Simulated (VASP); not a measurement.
A 63-atom supercell of GaP (zinc blende) holds Ga vacancy in charge state +1. It is computed twice, once without spin polarisation (all electrons paired, moment 0) and once with the total moment held at 2 μB, each time at a fixed structure relaxed with PBE. The numbers are results of HSE06 screened hybrid, VASP's PBE PAW potentials (set 64) (plane waves; VASP 6.6.1), not measurements. Numerical set-up: PREC = Normal, LREAL = Auto, ISYM = 0, NELECT = 252.0, EDIFF = 1E-5, 400 eV cut-off, 1×1×1 Γ-centred mesh, Gaussian smearing of 0.050 eV, potentials Ga P.

The cell is charged, with a uniform compensating background. The supercell is sampled at Γ alone, which is coarse: total energies, pressure and levels can be off, energies of defects by several tenths of an eV.

**Question.** Which spin state lies lower, and by how much?

**Answer.** The state with 2 μB lies lower than the spin-paired one, by 0.52 eV. An open-shell state with zero total moment was not tried, and could lie closer.

The cell is a supercell with a defect, built from GaP (zinc blende). The cell's shape comes from a PBE relaxation.
